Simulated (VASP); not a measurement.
# AgAu3 (Pm-3m) in VASP: a series of runs, part 2 of 2

VASP 6.6.1.

### Step 4. Single point, PBEsol+D3(BJ)

This run uses another cell than the first one, of 16.26 Å³/atom.

INCAR

```
SYSTEM = AgAu3
PREC     = Accurate       ! precision mode
ENCUT    = 500            ! plane-wave cutoff, eV
EDIFF    = 1E-6           ! SCF threshold, eV
ISMEAR   = 0              ! smearing method
SIGMA    = 0.1            ! smearing width, eV
LREAL    = .FALSE.        ! projectors in reciprocal space
LASPH    = .TRUE.         ! aspherical terms in the spheres
NELM     = 120            ! most SCF steps
ALGO     = Normal         ! electronic algorithm
ISIF     = 2              ! what is computed and relaxed
LWAVE    = .FALSE.        ! write WAVECAR
LCHARG   = .FALSE.        ! write CHGCAR
GGA      = PS             ! functional
IVDW     = 12             ! dispersion correction
NBANDS   = 30             ! bands
GGA_COMPAT= .FALSE.
```

KPOINTS

```
regular mesh
0
G
  5 5 5
  0 0 0
```

POSCAR

```
AgAu3
1.0
    4.0218297305      0.0000000000      0.0000000000
    0.0000000000      4.0218297305      0.0000000000
    0.0000000000      0.0000000000      4.0218297305
Ag Au
1 3
Direct
    0.0000000000      0.0000000000      0.0000000000
    0.0000000000      0.5000000000      0.5000000000
    0.5000000000      0.0000000000      0.5000000000
    0.5000000000      0.5000000000      0.0000000000
```

Potentials or basis: VASP PAW PBE potentials, release 64 (Ag, Au).

The run is started by

```bash
$ cat potpaw_PBE.64/Ag/POTCAR potpaw_PBE.64/Au/POTCAR > POTCAR
$ mpirun -np 1 vasp_std > vasp.out
```

OUTCAR:

```text
SYSTEM = AgAu3
   PREC = Accurate
   ENCUT = 500
   EDIFF = 1E-6
   ISMEAR = 0
   LREAL = .FALSE.
   LASPH = .TRUE.
   NELM = 120
   ISIF = 2
   GGA = PS
   IVDW = 12
 IVDW          = 12

 ion  position               nearest neighbor table
   1  0.000  0.000  0.000-   2 2.84   3 2.84   4 2.84   2 2.84   3 2.84   2 2.84   4 2.84   2 2.84
                             3 2.84   4 2.84   3 2.84   4 2.84
   2  0.000  0.500  0.500-   1 2.84   3 2.84   4 2.84   1 2.84   4 2.84   1 2.84   3 2.84   1 2.84
                             3 2.84   4 2.84   4 2.84   3 2.84
   3  0.500  0.000  0.500-   1 2.84   2 2.84   4 2.84   1 2.84   4 2.84   2 2.84   4 2.84   4 2.84
[... 523 lines left out ...]
  -------------------------------------------------------------------------------------
  Total       0.26367     0.26367     0.26367    -0.00000     0.00000    -0.00000
  in kB       6.49370     6.49370     6.49370    -0.00000     0.00000    -0.00000
  external pressure =        6.49 kB  Pullay stress =        0.00 kB

 VOLUME and BASIS-vectors are now :
 -----------------------------------------------------------------------------
  energy-cutoff  :      500.00
  volume of cell :       65.05
      direct lattice vectors                 reciprocal lattice vectors
     4.021829731  0.000000000  0.000000000     0.248643047  0.000000000  0.000000000
     0.000000000  4.021829731  0.000000000     0.000000000  0.248643047  0.000000000
     0.000000000  0.000000000  4.021829731     0.000000000  0.000000000  0.248643047

 POSITION                                       TOTAL-FORCE (eV/Angst)
 -----------------------------------------------------------------------------------
      0.00000      0.00000      0.00000         0.000000      0.000000      0.000000
      0.00000      2.01091      2.01091         0.000000      0.000000      0.000000
      2.01091      0.00000      2.01091         0.000000      0.000000      0.000000
      2.01091      2.01091      0.00000         0.000000      0.000000      0.000000
 -----------------------------------------------------------------------------------
    total drift:                                0.000000      0.000000     -0.000000

  FREE ENERGIE OF THE ION-ELECTRON SYSTEM (eV)
  ---------------------------------------------------
  free  energy   TOTEN  =       -17.6328413102 eV

  energy  without entropy=      -17.6117612287  energy(sigma->0) =      -17.62230127
```

stdout:

```text
POSCAR found type information on POSCAR AgAu
 POSCAR found :  2 types and       4 ions
 scaLAPACK will be used
 -----------------------------------------------------------------------------
|                                                                             |
|                                                                             |
|     You enforced a specific xc type in the INCAR file but a different       |
|     I HOPE YOU KNOW WHAT YOU ARE DOING!                                     |
|                                                                             |
 -----------------------------------------------------------------------------

 LDA part: xc-table for (Slater+PW92), standard interpolation
 POSCAR, INCAR and KPOINTS ok, starting setup
 FFT: planning ... GRIDC
 FFT: planning ... GRID_SOFT
 FFT: planning ... GRID
 WAVECAR not read
 entering main loop
```

It took 20 s on 1 thread of Intel Xeon (Emerald Rapids), shared host; peak memory 0.18 GiB.

Results:

| Quantity | Value |
| --- | --- |
| Free energy | -17.6328 eV |
| Pressure | 0.6 GPa |
| Band gap on the k mesh | zero (bands 22 and 23 overlap by 1.24 eV) |
| Dispersion energy per atom | -0.639 eV |

Caveat: three body term missing; the PAW data sets were made with another functional, which shifts forces and pressure a little; spin-orbit coupling is left out, which moves the levels of the heavy elements.

### Step 5. Single point, PBEsol+D3(BJ)

This run uses another cell than the first one, of 22.78 Å³/atom.

INCAR

```
SYSTEM = AgAu3
ALGO = Normal
EDIFF = 1E-6
ENCUT = 500
GGA = PS
GGA_COMPAT = .False.
ISIF = 2
ISMEAR = 0
IVDW = 12
LASPH = .True.
LCHARG = .True.
LELF = .True.
LREAL = .False.
LVHAR = .True.
LWAVE = .False.
NBANDS = 30
NELM = 120
PREC = Accurate
SIGMA = 0.1
```

KPOINTS

```
k-points
0
Gamma
  5 5 5
  0 0 0
```

POSCAR

```
AgAu3
1.0
    4.5000000000      0.0000000000      0.0000000000
    0.0000000000      4.5000000000      0.0000000000
    0.0000000000      0.0000000000      4.5000000000
Ag Au
1 3
Direct
    0.0000000000      0.0000000000      0.0000000000
    0.5000000000      0.0000000000      0.0000000000
    0.0000000000      0.0000000000      0.5000000000
    0.0000000000      0.5000000000      0.0000000000
```

Potentials or basis: VASP PAW PBE potentials, release 64 (Ag, Au).

The run is started by

```bash
$ cat potpaw_PBE.64/Ag/POTCAR potpaw_PBE.64/Au/POTCAR > POTCAR
$ mpirun -np 1 vasp_std > vasp.out
```

OUTCAR:

```text
SYSTEM = AgAu3
   EDIFF = 1E-6
   ENCUT = 500
   GGA = PS
   ISIF = 2
   ISMEAR = 0
   IVDW = 12
   LASPH = .True.
   LREAL = .False.
   NELM = 120
   PREC = Accurate
 IVDW          = 12

 ion  position               nearest neighbor table
   1  0.000  0.000  0.000-   2 2.25   3 2.25   4 2.25   3 2.25   4 2.25   2 2.25
   2  0.500  0.000  0.000-   1 2.25   1 2.25   4 3.18   3 3.18   4 3.18   3 3.18   3 3.18   4 3.18
                             3 3.18   4 3.18
   3  0.000  0.000  0.500-   1 2.25   1 2.25   4 3.18   2 3.18   2 3.18   4 3.18   4 3.18   4 3.18
                             2 3.18   2 3.18
   4  0.000  0.500  0.000-   1 2.25   1 2.25   3 3.18   3 3.18   2 3.18   2 3.18   3 3.18   3 3.18
                             2 3.18   2 3.18

  LATTYP: Found a simple cubic cell.
 ALAT       =     4.5000000000

  Lattice vectors:

 A1 = (   4.5000000000,   0.0000000000,   0.0000000000)
 A2 = (   0.0000000000,   4.5000000000,   0.0000000000)
 A3 = (   0.0000000000,   0.0000000000,   4.5000000000)

Analysis of symmetry for initial positions (statically):
=====================================================================
 Subroutine PRICEL returns:
 Original cell was already a primitive cell.

 Routine SETGRP: Setting up the symmetry group for a
 simple cubic supercell.

 Subroutine GETGRP returns: Found 48 space group operations
 (whereof 48 operations were pure point group operations)
 out of a pool of 48 trial point group operations.

The static configuration has the point symmetry O_h .

Analysis of symmetry for dynamics (positions and initial velocities):
=====================================================================
 Subroutine PRICEL returns:
 Original cell was already a primitive cell.

 Routine SETGRP: Setting up the symmetry group for a
 simple cubic supercell.

 Subroutine GETGRP returns: Found 48 space group operations
 (whereof 48 operations were pure point group operations)
 out of a pool of 48 trial point group operations.

The dynamic configuration has the point symmetry O_h .

 Subroutine INISYM returns: Found 48 space group operations
 (whereof 48 operations are pure point group operations),
 and found     1 'primitive' translations

----------------------------------------------------------------------------------------

                                     Primitive cell

  volume of cell :      91.1250

  direct lattice vectors                    reciprocal lattice vectors
     4.500000000  0.000000000  0.000000000     0.222222222  0.000000000  0.000000000
     0.000000000  4.500000000  0.000000000     0.000000000  0.222222222  0.000000000
     0.000000000  0.000000000  4.500000000     0.000000000  0.000000000  0.222222222

  length of vectors
     4.500000000  4.500000000  4.500000000     0.222222222  0.222222222  0.222222222

  position of ions in fractional coordinates (direct lattice)
     0.000000000  0.000000000  0.000000000
     0.500000000  0.000000000  0.000000000
     0.000000000  0.000000000  0.500000000
     0.000000000  0.500000000  0.000000000

  ion indices of the primitive-cell ions
   primitive index   ion index
                 1           1
                 2           2
                 3           3
                 4           4

[... 25 lines left out ...]

 Following reciprocal coordinates:
            Coordinates               Weight
  0.000000  0.000000  0.000000      1.000000
  0.200000  0.000000  0.000000      6.000000
  0.400000  0.000000  0.000000      6.000000
  0.200000  0.200000  0.000000     12.000000
  0.400000  0.200000  0.000000     24.000000
  0.400000  0.400000  0.000000     12.000000
  0.200000  0.200000  0.200000      8.000000
  0.400000  0.200000  0.200000     24.000000
  0.400000  0.400000  0.200000     24.000000
  0.400000  0.400000  0.400000      8.000000
   k-points           NKPTS =     10   k-points in BZ     NKDIM =     10   number of bands    NBANDS=     30
   number of dos      NEDOS =    301   number of ions     NIONS =      4
   total plane-waves  NPLWV =  46656
   dimension x,y,z NGX =    36 NGY =   36 NGZ =   36
   dimension x,y,z NGXF=    72 NGYF=   72 NGZF=   72
   ions per type =               1   3
   NGX,Y,Z   is equivalent  to a cutoff of  13.30, 13.30, 13.30 a.u.
   NGXF,Y,Z  is equivalent  to a cutoff of  26.60, 26.60, 26.60 a.u.
 SYSTEM =  AgAu3
   PREC   = accura    normal or accurate (medium, high low for compatibility)
   ISTART =      0    job   : 0-new  1-cont  2-samecut
   ICHARG =      2    charge: 1-file 2-atom 10-const
   ISPIN  =      1    spin polarized calculation?
   LNONCOLLINEAR =      F non collinear calculations
   LSORBIT =      F    spin-orbit coupling
   LASPH  =      T    aspherical Exc in radial PAW
   ENCUT  =  500.0 eV  36.75 Ry    6.06 a.u.   8.20  8.20  8.20*2*pi/ulx,y,z
   NELM   =    120;   NELMIN=  2; NELMDL= -5     # of ELM steps
   EDIFF  = 0.1E-05   stopping-criterion for ELM
   LREAL  =      F    real-space projection
   EDIFFG = 0.1E-04   stopping-criterion for IOM
   NSW    =      0    number of steps for IOM
   IBRION =     -1    ionic relax: 0-MD 1-quasi-New 2-CG
   NFREE  =      0    steps in history (QN), initial steepest desc. (CG)
   ISIF   =      2    stress and relaxation
   ISYM   =      2    0-nonsym 1-usesym 2-fastsym
   POTIM  = 0.5000    time-step for ionic-motion
   TEBEG  =    0.0;   TEEND  =   0.0 temperature during run
   PSTRESS=    0.0 pullay stress
   NELECT =      44.0000    total number of electrons
   NUPDOWN=      -1.0000    fix difference up-down
   EMIN   =  10.00;   EMAX   =-10.00  energy-range for DOS
   EFERMI =   0.00;   METHOD = LEGACY
   ISMEAR =     0;   SIGMA  =   0.10  broadening in eV -4-tet -1-fermi 0-gaus
   EFERMI_NEDOS =   21; number of points for ismear=-14 and -15
   IALGO  =     38    algorithm
   IMIX   =      4    mixing-type and parameters
     AMIX     =   0.40;   BMIX     =  1.00
     AMIX_MAG =   1.60;   BMIX_MAG =  1.00
  volume/ion in A,a.u.               =      22.78       153.74
  Fermi-wavevector in a.u.,A,eV,Ry     =   1.284340  2.427050 22.443194  1.649528
  Thomas-Fermi vector in A             =   2.416539
   LORBIT       =      0    0 simple, 1 ext, 2 COOP (PROOUT), +10 PAW based schemes
   GGA     = PS    functional components
   LHFCALC =     F    Hartree Fock is set to
   AEXX    =    0.0000 exact exchange contribution
   IVDW    =    12    specifies the selected vdW correction
   LEPSILON=     F    determine dielectric tensor
   LRPA    =     F    only Hartree local field effects (RPA)
 non-spin polarized calculation
 Gauss-broadening in eV      SIGMA  =   0.10
  energy-cutoff  :      500.00
  volume of cell :       91.12
 maximum number of plane-waves:      2338
 NGX is ok and might be reduce to    36
   NGX = 17   NGY = 17   NGZ = 17

 number of electron      44.0000014 magnetization

 Free energy of the ion-electron system (eV)
  ---------------------------------------------------
  ext. energy  EPLUGINS =         0.00000000
  ---------------------------------------------------
  free energy    TOTEN  =        -6.39306183 eV

  energy without entropy =       -6.38007605  energy(sigma->0) =       -6.38656894

 E-fermi :   4.6852     XC(G=0): -10.4766

 val. band max:        4.6184828768   @ k =   0.0000   0.0000   0.0000
 cond. band min:       5.1250845208   @ k =   0.2000   0.2000   0.0000
 fundamental gap:      0.5066016441
 Fermi energy:         4.6852045920

 k-point     1 :       0.0000    0.0000    0.0000
  band No.  band energies     occupation
      1      -4.1684      2.00000
      2      -4.1684      2.00000
      3      -3.7926      2.00000
      4      -3.1053      2.00000
      5      -3.1053      2.00000
      6      -3.1053      2.00000
[... 319 lines left out ...]
     29      18.9497      0.00000
     30      18.9497      0.00000

------------------------ aborting loop because EDIFF is reached ----------------------------------------

 Edisp (eV)   -1.81174

 E8    (eV) :    -1.2192

  FORCE on cell =-STRESS in cart. coord.  units (eV):
  Direction    XX          YY          ZZ          XY          YZ          ZX
  --------------------------------------------------------------------------------------
  -------------------------------------------------------------------------------------
  Total      22.85225    22.85225    22.85225     0.00000     0.00000     0.00000
  in kB     401.79269   401.79269   401.79269     0.00000     0.00000     0.00000
  external pressure =      401.79 kB  Pullay stress =        0.00 kB

 VOLUME and BASIS-vectors are now :
 -----------------------------------------------------------------------------
  energy-cutoff  :      500.00
  volume of cell :       91.12
      direct lattice vectors                 reciprocal lattice vectors
     4.500000000  0.000000000  0.000000000     0.222222222  0.000000000  0.000000000
     0.000000000  4.500000000  0.000000000     0.000000000  0.222222222  0.000000000
     0.000000000  0.000000000  4.500000000     0.000000000  0.000000000  0.222222222

 POSITION                                       TOTAL-FORCE (eV/Angst)
 -----------------------------------------------------------------------------------
      0.00000      0.00000      0.00000         0.000000      0.000000      0.000000
      2.25000      0.00000      0.00000         0.000000      0.000000      0.000000
      0.00000      0.00000      2.25000         0.000000      0.000000      0.000000
      0.00000      2.25000      0.00000         0.000000      0.000000      0.000000
 -----------------------------------------------------------------------------------
    total drift:                                0.000000      0.000000     -0.000000

  FREE ENERGIE OF THE ION-ELECTRON SYSTEM (eV)
  ---------------------------------------------------
  free  energy   TOTEN  =        -8.2048037469 eV

  energy  without entropy=       -8.1918179723  energy(sigma->0) =       -8.19831086
```

OSZICAR:

```text
N       E                     dE             d eps       ncg     rms          rms(c)
DAV:   1     0.281037091929E+03    0.28104E+03   -0.22014E+04   608   0.133E+03
DAV:   2    -0.158155946877E+00   -0.28120E+03   -0.26697E+03   674   0.305E+02
DAV:   3    -0.753384319882E+01   -0.73757E+01   -0.73115E+01   702   0.508E+01
DAV:   4    -0.759731750235E+01   -0.63474E-01   -0.63467E-01   624   0.475E+00
DAV:   5    -0.759852106053E+01   -0.12036E-02   -0.12035E-02   714   0.700E-01    0.297E+01
DAV:   6    -0.653987682316E+01    0.10586E+01   -0.35448E+00   666   0.167E+01    0.205E+01
DAV:   7    -0.642927195219E+01    0.11060E+00   -0.51629E-01   606   0.844E+00    0.566E+00
DAV:   8    -0.639422985111E+01    0.35042E-01   -0.12373E-01   672   0.474E+00    0.132E+00
DAV:   9    -0.639312538876E+01    0.11045E-02   -0.12116E-02   606   0.847E-01    0.199E-01
DAV:  10    -0.639305889155E+01    0.66497E-04   -0.68752E-04   696   0.299E-01    0.846E-02
DAV:  11    -0.639306353162E+01   -0.46401E-05   -0.77672E-05   614   0.890E-02    0.326E-02
DAV:  12    -0.639306169324E+01    0.18384E-05   -0.17410E-05   678   0.460E-02    0.905E-03
DAV:  13    -0.639306182528E+01   -0.13204E-06   -0.17787E-06   426   0.129E-02
   1 F= -.82048037E+01 E0= -.81983109E+01  d E =-.129858E-01
```

Wall time 39 s (1 thread of Intel Xeon 8481C, shared host); peak memory 0.21 GiB.

What came out:

- Free energy: -8.2048 eV
- Pressure: 40.2 GPa
- Band gap on the k mesh: zero (bands 22 and 23 overlap by 2.18 eV)
- Dispersion energy per atom: -0.453 eV

Caveat: three body term missing; the cell stands under pressure; the PAW data sets were made with another functional, which shifts forces and pressure a little; spin-orbit coupling is left out, which moves the levels of the heavy elements.

### Step 6. Summary

| cell | k mesh | gap on the mesh (eV) | pressure (GPa) |
| --- | --- | --- | --- |
| a = 4.042 Å, 4 atoms, atomic positions A | 5 × 5 × 5 | none | -1.9 |
| a = 5.045 Å, 4 atoms, atomic positions B | 4 × 4 × 4 | none | -1.1 |
| a = 4.022 Å, 4 atoms, atomic positions A | 5 × 5 × 5 | none | 0.6 |
| a = 4.500 Å, 4 atoms, atomic positions B | 5 × 5 × 5 | none | 40.2 |

Alike in all rows: task single point; level PBEsol+D3(BJ); potentials or basis VASP PAW PBE potentials, release 64 (Ag, Au); no spin polarisation; cutoff (eV) 500; smearing gaussian 0.1 eV.

Caveats: three body term missing; the PAW data sets were made with another functional, which shifts forces and pressure a little; spin-orbit coupling is left out, which moves the levels of the heavy elements; the cell stands under pressure (at least some runs).

Total energies depend on the potentials used, so only differences within one code and one set of settings carry meaning.

The gap in the log of VASP goes by the Fermi energy; the results here count the filled bands.